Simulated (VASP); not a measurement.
```xyz
2
Lattice="0.0000 2.3387 2.3560 2.3820 0.0000 2.3560 2.3820 2.3387 0.0000" Properties=species:S:1:pos:R:3 pbc="T T T"
Hf     0.0000     0.0000     0.0000
C      2.4251     2.3387     2.3560
```

The base run (VASP): PBE GGA, plane waves, VASP's PBE PAW potentials (set 64). Settings: 520 eV cut-off, 12×12×12 Γ-centred mesh, first-order Methfessel-Paxton smearing of 0.10 eV, potentials Hf_pv C.

One setting is varied; ΔE counts from the base run. The base run took about 50 core-seconds. The timings are rough (shared machines, no repeats); factors under 2 mean little.

```csv
setting,cost over the base run,electronic steps,ΔE (meV/atom)
"AMIX = 1.0, BMIX = 3.0, IMIX = 4",within a factor of 2,12,0.0
base run,reference,13,0.0
"AMIX = 0.2, BMIX = 0.0001, IMIX = 4",within a factor of 2,14,0.0
"AMIX = 1.0, BMIX = 1.0, IMIX = 4",within a factor of 2,15,0.0
"AMIX = 0.1, BMIX = 0.0001, IMIX = 4",within a factor of 2,16,0.0
"AMIX = 0.05, BMIX = 0.0001, IMIX = 1",___,___,0.0
```

### Question
What belongs in the gaps?

### Answer

- AMIX = 0.05, BMIX = 0.0001, IMIX = 1, cost over the base run: about 5 times
- AMIX = 0.05, BMIX = 0.0001, IMIX = 1, electronic steps: 76

Left out are runs that failed, have no time on record or changed the cell.

The compound is HfC in the rock salt structure. The cell was not relaxed at this level, it is distorted from the ideal structure.
